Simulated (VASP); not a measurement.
Level of theory: LDA (Ceperley-Alder, Perdew-Zunger), VASP's LDA PAW potentials (set 64) (plane waves; VASP).

Input for VASP

**POSCAR**
```
ZnF2
1
    4.6363308185     0.0000000000     0.0000000000
    0.0000000000     4.6363308185     0.0000000000
    0.0000000000     0.0000000000     3.0928174160
Zn F
2 4
Direct
  0.0000000000   0.0000000000   0.0000000000
  0.5000000000   0.5000000000   0.5000000000
  0.3032231144   0.3032231144   0.0000000000
  0.8032231144   0.1967768856   0.5000000000
  0.1967768856   0.8032231144   0.5000000000
  0.6967768856   0.6967768856   0.0000000000
```

**INCAR**
```
SYSTEM = ZnF2
PREC = Accurate
ENCUT = 620
EDIFF = 1E-6
NELM = 100
ALGO = Normal
LREAL = .FALSE.
LASPH = .TRUE.
ISMEAR = 0
SIGMA = 0.05
LMAXMIX = 4
LWAVE = .FALSE.
LCHARG = .FALSE.
IBRION = 2
ISIF = 3
NSW = 40
EDIFFG = -0.02
PSTRESS = 50
```

File KPOINTS:
```
Automatic mesh
0
Gamma
5 5 7
0 0 0
```

POTCAR, in this order: Zn F (LDA.64 set). Program: vasp_std.

Energy and stress use the plane-wave basis of the starting cell.

**Question.** Predict the energy per atom (σ→0), volume per atom, band gap (on the k-mesh).

**Answer.** 
- energy per atom (σ→0): -4.502 eV/atom
- band gap (on the k-mesh): 3.42 eV
- volume per atom: 10.69 Å³/atom

### OSZICAR
```
...
       N       E                     dE             d eps       ncg     rms          rms(c)
DAV:   1    -0.270110414977E+02   -0.17607E-02   -0.13869E-01  1488   0.295E+00    0.262E-01
DAV:   2    -0.270107467242E+02    0.29477E-03   -0.61983E-03  1796   0.828E-01    0.145E-01
DAV:   3    -0.270104053586E+02    0.34137E-03   -0.21825E-04  2339   0.212E-01    0.492E-02
DAV:   4    -0.270103709752E+02    0.34383E-04   -0.10664E-04  2137   0.112E-01    0.816E-03
DAV:   5    -0.270103719063E+02   -0.93117E-06   -0.17874E-05  1593   0.471E-02    0.357E-03
DAV:   6    -0.270103717673E+02    0.13903E-06   -0.74002E-07   870   0.219E-02
   7 F= -.25009283E+02 E0= -.25009283E+02  d E =-.179871E-02
```

The compound is ZnF2 in the rutile structure. This run relaxes it under an external pressure of 5 GPa. Symmetry was kept, so distortions that lower it aren't found.
